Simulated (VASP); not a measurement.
VASP runs on Ti₃Pt (space group I4/mmm) share one base input (PBE GGA, plane waves, VASP's PBE PAW potentials (set 64)) and change the settings named in each case.

POSCAR:
```
Ti3Pt
1
   -1.9364870000     1.9364870000     4.3134150000
    1.9364870000    -1.9364870000     4.3134150000
    1.9364870000     1.9364870000    -4.3134150000
Ti Pt
3 1
Direct
  0.5000000000   0.5000000000   0.0000000000
  0.7500000000   0.2500000000   0.5000000000
  0.2500000000   0.7500000000   0.5000000000
  0.0000000000   0.0000000000   0.0000000000
```

### INCAR
```
EDIFF  =  1E-6
LWAVE  =  .False.
LMAXMIX  =  6
SYSTEM  =  Ti3Pt
ALGO  =  Normal   ! blocked Davidson
PREC  =  Accurate
LASPH  =  .True.
LREAL  =  .False.   ! projection in real space or not
ISIF  =  2   ! forces and stress, cell fixed
LCHARG  =  .False.
ISMEAR  =  -1
SIGMA  =  0.1
GGA  =  PE   ! PBE
ENCUT  =  300
NELM  =  100
```

### KPOINTS
```
K-points
0
G
  6 6 6
0 0 0
```

POTCAR, in this order: Ti_sv Pt (PBE.64 set). Program: vasp_std.

| change | E(σ→0) (eV/atom) | pressure (GPa) | −TS (eV) |
|---|---|---|---|
| base run | -7.8686 | 0.96 | -0.1987 |
| GGA removed, POTCAR Ti_sv Pt (LDA.64 set) | -8.7593 | -9.20 | -0.2006 |
| GGA_COMPAT = .FALSE., LNONCOLLINEAR = .TRUE., LSORBIT = .TRUE., MAGMOM = 0.0 0.0 0.0 0.0 0.0 0.0 0.0 0.0 0.0 0.0 0.0 0.0, program vasp_ncl | -7.9695 | ___ | ___ |
| KPOINTS 4×4×4 Γ-centred mesh | -7.8469 | 1.34 | -0.2327 |

### Question
What belongs in the gaps?

### Answer

- GGA_COMPAT = .FALSE., LNONCOLLINEAR = .TRUE., LSORBIT = .TRUE., MAGMOM = 0.0 0.0 0.0 0.0 0.0 0.0 0.0 0.0 0.0 0.0 0.0 0.0, program vasp_ncl, pressure (GPa): 0.78
- GGA_COMPAT = .FALSE., LNONCOLLINEAR = .TRUE., LSORBIT = .TRUE., MAGMOM = 0.0 0.0 0.0 0.0 0.0 0.0 0.0 0.0 0.0 0.0 0.0 0.0, program vasp_ncl, −TS (eV): -0.1995

Energies of different potentials or functionals have different zeros.  Unless said otherwise, spin-orbit coupling is left out, though it shifts the bands of the heavy elements here. At 300 eV the pressure can carry a Pulay error. Going from the 4×4×4 to the 6×6×6 mesh moves the pressure and −TS by more than spin-orbit coupling does, so neither is shown to be converged with the mesh, and the small spin-orbit shifts hold for this mesh only.

Left out are runs that ran out of time, are held back, or changed the cell or the kind of run, fixed moments of cells without a moment, rows past the twelfth, gaps on odd meshes, pressures of charged cells and columns that move by less than the noise.

The structure was generated: Ti3Pt was put into an ordered model structure, which need not be its known phase. The cell was not relaxed at this level.
